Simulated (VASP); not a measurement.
OSZICAR of a VASP run on C (graphite):

OSZICAR:
```
       N       E                     dE             d eps       ncg     rms          rms(c)
DAV:   1     0.485509098848E+02    0.48551E+02   -0.84200E+03  1520   0.124E+03
DAV:   2    -0.353643349471E+02   -0.83915E+02   -0.76530E+02  2188   0.228E+02
DAV:   3    -0.391694101880E+02   -0.38051E+01   -0.37821E+01  1924   0.491E+01
DAV:   4    -0.392160124821E+02   -0.46602E-01   -0.46536E-01  1916   0.636E+00
DAV:   5    -0.392171223979E+02   -0.11099E-02   -0.11095E-02  1880   0.935E-01    0.891E+00
DAV:   6    -0.374214905299E+02    0.17956E+01   -0.17717E+00  1756   0.924E+00    0.522E+00
DAV:   7    -0.368490349244E+02    0.57246E+00   -0.19665E+00  1784   0.985E+00    0.139E+00
DAV:   8    -0.368566699678E+02   -0.76350E-02   -0.60906E-02  1740   0.169E+00    0.933E-02
DAV:   9    -0.368566647500E+02    0.52178E-05   -0.11529E-03  1920   0.284E-01    0.559E-02
DAV:  10    -0.368568720103E+02   -0.20726E-03   -0.25523E-04  1828   0.138E-01    0.268E-02
DAV:  11    -0.368568718914E+02    0.11890E-06   -0.31619E-06  1872   0.156E-02
   1 F= -.37233477E+02 E0= -.37233513E+02  d E =-.372335E+02
       N       E                     dE             d eps       ncg     rms          rms(c)
DAV:   1    -0.368588314319E+02   -0.19594E-02   -0.22683E-02  1568   0.124E+00    0.977E-02
DAV:   2    -0.368583986688E+02    0.43276E-03   -0.56385E-04  1696   0.183E-01    0.532E-02
DAV:   3    -0.368582156788E+02    0.18299E-03   -0.58843E-04  1832   0.166E-01    0.144E-02
DAV:   4    -0.368582163208E+02   -0.64205E-06   -0.10942E-05  1792   0.268E-02    0.139E-02
DAV:   5    -0.368582169476E+02   -0.62678E-06   -0.86438E-07  1268   0.908E-03
   2 F= -.37233786E+02 E0= -.37233822E+02  d E =-.308835E-03
       N       E                     dE             d eps       ncg     rms          rms(c)
DAV:   1    -0.368593843727E+02   -0.11681E-02   -0.10696E-02  1540   0.846E-01    0.693E-02
DAV:   2    -0.368591803670E+02    0.20401E-03   -0.26988E-04  1612   0.127E-01    0.376E-02
DAV:   3    -0.368590949238E+02    0.85443E-04   -0.27585E-04  1792   0.114E-01    0.941E-03
DAV:   4    -0.368590949979E+02   -0.74146E-07   -0.51347E-06  1668   0.181E-02
   3 F= -.37233967E+02 E0= -.37234004E+02  d E =-.489966E-03
       N       E                     dE             d eps       ncg     rms          rms(c)
DAV:   1    -0.368618928248E+02   -0.27979E-02   -0.41098E-02  1512   0.167E+00    0.130E-01
DAV:   2    -0.368611213712E+02    0.77145E-03   -0.10146E-03  1608   0.246E-01    0.711E-02
DAV:   3    -0.368607940218E+02    0.32735E-03   -0.10517E-03  1788   0.222E-01    0.192E-02
DAV:   4    -0.368607951703E+02   -0.11485E-05   -0.19741E-05  1768   0.359E-02    0.185E-02
DAV:   5    -0.368607954361E+02   -0.26580E-06   -0.15399E-06  1268   0.125E-02
   4 F= -.37234278E+02 E0= -.37234316E+02  d E =-.800913E-03
       N       E                     dE             d eps       ncg     rms          rms(c)
DAV:   1    -0.368684394233E+02   -0.76443E-02   -0.16487E-01  1512   0.333E+00    0.265E-01
DAV:   2    -0.368652907072E+02    0.31487E-02   -0.41215E-03  1580   0.495E-01    0.144E-01
DAV:   3    -0.368639593396E+02    0.13314E-02   -0.43013E-03  1776   0.449E-01    0.385E-02
DAV:   4    -0.368639638247E+02   -0.44851E-05   -0.81376E-05  1764   0.725E-02    0.367E-02
DAV:   5    -0.368639618804E+02    0.19443E-05   -0.71836E-06  1776   0.260E-02    0.148E-02
DAV:   6    -0.368639599968E+02    0.18836E-05   -0.33958E-05  1700   0.439E-02    0.173E-02
DAV:   7    -0.368639570395E+02    0.29573E-05   -0.18424E-06  1272   0.117E-02    0.221E-03
DAV:   8    -0.368639559815E+02    0.10580E-05   -0.18248E-06  1384   0.105E-02    0.876E-03
DAV:   9    -0.368639570084E+02   -0.10269E-05   -0.47947E-07   872   0.561E-03    0.847E-04
DAV:  10    -0.368639570392E+02   -0.30756E-07   -0.28483E-08   852   0.184E-03
   5 F= -.37234673E+02 E0= -.37234712E+02  d E =-.119572E-02
       N       E                     dE             d eps       ncg     rms          rms(c)
DAV:   1    -0.368869701520E+02   -0.23013E-01   -0.64250E-01  1512   0.656E+00    0.518E-01
DAV:   2    -0.368746616054E+02    0.12309E-01   -0.15991E-02  1564   0.977E-01    0.283E-01
DAV:   3    -0.368694009349E+02    0.52607E-02   -0.17036E-02  1744   0.891E-01    0.781E-02
DAV:   4    -0.368694275836E+02   -0.26649E-04   -0.33186E-04  1764   0.147E-01    0.799E-02
DAV:   5    -0.368694558300E+02   -0.28246E-04   -0.31345E-05  1852   0.419E-02    0.803E-02
DAV:   6    -0.368701638891E+02   -0.70806E-03   -0.16226E-03  1768   0.334E-01    0.612E-01
DAV:   7    -0.368694326970E+02    0.73119E-03   -0.42919E-03  1684   0.519E-01    0.109E-01
DAV:   8    -0.368693969753E+02    0.35722E-04   -0.10859E-04  1712   0.909E-02    0.164E-02
DAV:   9    -0.368693893579E+02    0.76174E-05   -0.34745E-05  1724   0.463E-02    0.463E-02
DAV:  10    -0.368694012544E+02   -0.11896E-04   -0.42694E-05  1744   0.528E-02    0.311E-02
DAV:  11    -0.368693952439E+02    0.60105E-05   -0.64882E-06  1684   0.197E-02    0.477E-03
DAV:  12    -0.368693945424E+02    0.70156E-06   -0.34013E-07   984   0.495E-03
   6 F= -.37234616E+02 E0= -.37234658E+02  d E =-.113919E-02
       N       E                     dE             d eps       ncg     rms          rms(c)
DAV:   1    -0.368718530514E+02   -0.24578E-02   -0.19723E-01  1512   0.367E+00    0.289E-01
DAV:   2    -0.368680967693E+02    0.37563E-02   -0.49424E-03  1572   0.541E-01    0.157E-01
DAV:   3    -0.368665108574E+02    0.15859E-02   -0.50395E-03  1744   0.488E-01    0.424E-02
DAV:   4    -0.368665163985E+02   -0.55411E-05   -0.98629E-05  1752   0.797E-02    0.396E-02
DAV:   5    -0.368665086538E+02    0.77447E-05   -0.13571E-05  1724   0.357E-02    0.109E-02
DAV:   6    -0.368665094870E+02   -0.83319E-06   -0.23182E-05  1724   0.361E-02    0.149E-02
DAV:   7    -0.368665145903E+02   -0.51034E-05   -0.14735E-05  1688   0.286E-02    0.198E-02
DAV:   8    -0.368665118904E+02    0.27000E-05   -0.19756E-06  1544   0.106E-02    0.799E-03
DAV:   9    -0.368665106752E+02    0.12151E-05   -0.63200E-07   972   0.667E-03    0.118E-04
DAV:  10    -0.368665107138E+02   -0.38520E-07   -0.46899E-08   820   0.226E-03
   7 F= -.37234780E+02 E0= -.37234820E+02  d E =-.130282E-02
       N       E                     dE             d eps       ncg     rms          rms(c)
DAV:   1    -0.368669873438E+02   -0.47667E-03   -0.17106E-03  1520   0.343E-01    0.293E-02
DAV:   2    -0.368669520535E+02    0.35290E-04   -0.47988E-05  1536   0.532E-02    0.155E-02
DAV:   3    -0.368669378206E+02    0.14233E-04   -0.44213E-05  1712   0.456E-02    0.365E-03
DAV:   4    -0.368669378268E+02   -0.62598E-08   -0.80863E-07  1348   0.720E-03
   8 F= -.37234881E+02 E0= -.37234922E+02  d E =-.101298E-03
       N       E                     dE             d eps       ncg     rms          rms(c)
DAV:   1    -0.368685917482E+02   -0.16539E-02   -0.15430E-02  1520   0.103E+00    0.878E-02
DAV:   2    -0.368682734564E+02    0.31829E-03   -0.43312E-04  1520   0.160E-01    0.465E-02
DAV:   3    -0.368681468119E+02    0.12664E-03   -0.39954E-04  1680   0.137E-01    0.109E-02
DAV:   4    -0.368681470802E+02   -0.26831E-06   -0.74869E-06  1724   0.216E-02
   9 F= -.37235107E+02 E0= -.37235148E+02  d E =-.327029E-03
       N       E                     dE             d eps       ncg     rms          rms(c)
DAV:   1    -0.368720878863E+02   -0.39411E-02   -0.61373E-02  1520   0.205E+00    0.175E-01
DAV:   2    -0.368708213235E+02    0.12666E-02   -0.17214E-03  1520   0.319E-01    0.928E-02
DAV:   3    -0.368703180936E+02    0.50323E-03   -0.15965E-03  1672   0.273E-01    0.219E-02
DAV:   4    -0.368703193768E+02   -0.12832E-05   -0.29876E-05  1740   0.432E-02    0.169E-02
DAV:   5    -0.368703186165E+02    0.76025E-06   -0.50340E-06  1720   0.217E-02
  10 F= -.37235314E+02 E0= -.37235356E+02  d E =-.534239E-03
```

### Question
Which electronic solver shows in the log?

### Answer
It is blocked Davidson (ALGO = Normal, or the opening steps of other solvers). The INCAR had ALGO = Normal.

### Question
Can the final energy be trusted as converged?

### Answer
The calculation finished and met its thresholds. It stopped with EDIFF = 1E-6, NELM = 100, NSW = 60 and EDIFFG = -0.02 after 10 ionic steps (PBE GGA with D3 dispersion (zero damping), plane waves, VASP's PBE PAW potentials (set 64)). Energy and stress use the plane-wave basis of the starting cell.

The compound is C in the graphite structure. This run relaxes it. Symmetry was kept, so distortions that lower it aren't found. The start is the result of an earlier pass.
